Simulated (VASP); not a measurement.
RbLiBr2, 8 atoms in the cell. The cell holds a amorphous, 8 atoms: a = 6.599 Å, b = 7.051 Å, c = 5.700 Å, α = 82.89°, β = 93.44°, γ = 85.97°. The cell was built by a generator and needn't be a form met in nature.

* Program: VASP 6.6.1
* Task: single point
* Functional: PBE
* Potentials or basis: VASP PAW PBE potentials, release 64 (Li_sv, Br, Rb_sv)
* Cutoff: 520 eV
* k mesh: 2 × 2 × 3
* Occupations: fermi-dirac, width 0.1 eV
* Spin: no spin polarisation
* Dipole correction: no
* Further INCAR settings: ALGO = Normal; EDIFF = 1e-06; NBANDS = 36

Potentials or basis: VASP PAW PBE potentials, release 64 (Li_sv, Br, Rb_sv).

The run is started by

```sh
$ cat potpaw_PBE.64/Li_sv/POTCAR potpaw_PBE.64/Br/POTCAR potpaw_PBE.64/Rb_sv/POTCAR > POTCAR
$ mpirun -np 1 vasp_std > vasp.out
```

Hardware: 1 thread of Intel(R) Xeon(R) Platinum 8488C (Sapphire Rapids), on a shared host.

Question: Estimate the wall time of this run.

Answer: Wall time 110 s on 1 thread of Intel(R) Xeon(R) Platinum 8488C (Sapphire Rapids) (shared host), peak memory 0.35 GiB. Counts: scf iterations 17, k points 8.
